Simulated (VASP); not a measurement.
All values below come from PBE GGA, VASP's PBE PAW potentials (set 64) (plane waves; VASP 6.6.1).

The input files of a VASP run:

**POSCAR**
```
KNbO3
3.9311580
  1.0000000000   0.0000000000   0.0000000000
  0.0000000000   1.0000000000   0.0000000000
  0.0000000000   0.0000000000   1.0000000000
K Nb O
1 1 3
Cartesian
  0.0000000000   0.0000000000   0.0000000000
  0.5000000000   0.5000000000   0.5000000000
  0.5000000000   0.0000000000   0.5000000000
  0.0000000000   0.5000000000   0.5000000000
  0.5000000000   0.5000000000   0.0000000000
```

INCAR:
```
SYSTEM  =  KNbO3
PREC  =  Accurate; ENCUT  =  400; LREAL  =  .FALSE.
LASPH  =  .TRUE.
EDIFF  =  1E-6; NELM  =  100; ALGO  =  Normal
LMAXMIX  =  4
ISMEAR  =  -1; SIGMA  =  0.05
GGA  =  PE
ISIF  =  2
LWAVE  =  .FALSE.; LCHARG  =  .FALSE.
```

File KPOINTS:
```
Automatic mesh
0
G
 7 7 7
0 0 0
```

POTCAR, in this order: K_sv Nb_sv O (PBE.64 set). Program: vasp_std.

The resulting files:

File OSZICAR:
```
       N       E                     dE             d eps       ncg     rms          rms(c)
DAV:   1     0.346432313077E+03    0.34643E+03   -0.20226E+04   960   0.141E+03
DAV:   2    -0.257027906890E+02   -0.37214E+03   -0.36468E+03  1256   0.485E+02
DAV:   3    -0.468623243302E+02   -0.21160E+02   -0.21123E+02  1576   0.104E+02
DAV:   4    -0.476758753937E+02   -0.81355E+00   -0.81312E+00  1512   0.169E+01
DAV:   5    -0.476914703473E+02   -0.15595E-01   -0.15594E-01  1424   0.195E+00    0.202E+01
DAV:   6    -0.387039332018E+02    0.89875E+01   -0.49792E+01  1384   0.510E+01    0.878E+00
DAV:   7    -0.386821462201E+02    0.21787E-01   -0.37152E+00  1344   0.127E+01    0.476E+00
DAV:   8    -0.386873346093E+02   -0.51884E-02   -0.41753E-01  1664   0.486E+00    0.968E-01
DAV:   9    -0.386884102659E+02   -0.10757E-02   -0.20549E-02  1448   0.122E+00    0.487E-01
DAV:  10    -0.386894937866E+02   -0.10835E-02   -0.63489E-03  1344   0.680E-01    0.600E-02
DAV:  11    -0.386895037446E+02   -0.99579E-05   -0.41282E-04  1576   0.168E-01    0.382E-02
DAV:  12    -0.386895338080E+02   -0.30063E-04   -0.43765E-05  1512   0.539E-02    0.113E-02
DAV:  13    -0.386895360225E+02   -0.22145E-05   -0.29266E-06  1120   0.140E-02    0.520E-03
DAV:  14    -0.386895355595E+02    0.46305E-06   -0.62141E-07   944   0.738E-03
   1 F= -.38689536E+02 E0= -.38689536E+02  d E =-.640504E-08
```

**OUTCAR**
```
------------------------ aborting loop because EDIFF is reached ----------------------------------------
  FORCE on cell =-STRESS in cart. coord.  units (eV):
  Direction    XX          YY          ZZ          XY          YZ          ZX
  --------------------------------------------------------------------------------------
  Total        3.6868953      3.6868953      3.6868953     -0.0000000      0.0000000     -0.0000000
  in kB       97.2321494     97.2321494     97.2321494     -0.0000000      0.0000000     -0.0000000
  external PRESSURE =      97.2321494 kB  Pullay stress =       0.0000000 kB
  volume of cell :       60.75
      direct lattice vectors                 reciprocal lattice vectors
     3.931158000  0.000000000  0.000000000     0.254377972  0.000000000  0.000000000
     0.000000000  3.931158000  0.000000000     0.000000000  0.254377972  0.000000000
     0.000000000  0.000000000  3.931158000     0.000000000  0.000000000  0.254377972
 POSITION                                       TOTAL-FORCE (eV/Angst)
 -----------------------------------------------------------------------------------
      0.00000      0.00000      0.00000         0.000000      0.000000      0.000000
      1.96558      1.96558      1.96558         0.000000      0.000000      0.000000
      1.96558      0.00000      1.96558         0.000000      0.000000      0.000000
      0.00000      1.96558      1.96558         0.000000      0.000000      0.000000
      1.96558      1.96558      0.00000         0.000000      0.000000      0.000000
 -----------------------------------------------------------------------------------
    total drift:                                0.000000      0.000000      0.000000
  FREE ENERGIE OF THE ION-ELECTRON SYSTEM (eV)
  ---------------------------------------------------
  free  energy   TOTEN  =       -38.6895355595 eV

  energy  without entropy=      -38.6895355531  energy(sigma->0) =      -38.68953556
```
(Selected blocks of OUTCAR.)

OUTCAR:
```
 val. band max:        3.7031563330   @ k =   0.4286   0.4286   0.4286

 cond. band min:       5.4273504698   @ k =   0.0000   0.0000   0.0000


 Fermi energy:         4.6047270631

 k-point     1 :       0.0000    0.0000    0.0000
  band No.  band energies     occupation
      1     -50.9222      2.00000
      2     -27.0473      2.00000
      3     -27.0473      2.00000
      4     -27.0473      2.00000
      5     -23.5105      2.00000
      6     -13.5729      2.00000
      7     -13.1571      2.00000
      8     -13.1571      2.00000
      9      -7.0661      2.00000
     10      -7.0661      2.00000
     11      -7.0661      2.00000
     12       1.5620      2.00000
     13       1.5620      2.00000
     14       1.5620      2.00000
     15       2.6090      2.00000
     16       2.6090      2.00000
     17       2.6090      2.00000
     18       3.1232      2.00000
     19       3.1232      2.00000
     20       3.1232      2.00000
     21       5.4274      0.00000
     22       5.4274      0.00000
     23       5.4274      0.00000
     24       9.8061      0.00000

 k-point     2 :       0.1429    0.0000    0.0000
  band No.  band energies     occupation
      1     -50.9216      2.00000
      2     -27.0816      2.00000
      3     -27.0460      2.00000
      4     -27.0460      2.00000
      5     -23.5031      2.00000
      6     -13.5318      2.00000
      7     -13.1505      2.00000
      8     -13.0060      2.00000
      9      -7.0584      2.00000
     10      -7.0584      2.00000
     11      -7.0335      2.00000
     12       1.0819      2.00000
     13       1.5061      2.00000
     14       1.5061      2.00000
     15       2.2960      2.00000
     16       2.2960      2.00000
     17       2.5125      2.00000
     18       2.5342      2.00000
     19       3.0332      2.00000
     20       3.0332      2.00000
     21       5.4528      0.00000
     22       6.0696      0.00000
     23       6.0696      0.00000
     24       9.8228      0.00000
...
```

At this cut-off the stress carries a Pulay error, which pulls relaxed volumes low.

The structure is a typed KNbO3 crystal (Pm-3m). The cell was not relaxed at this level.
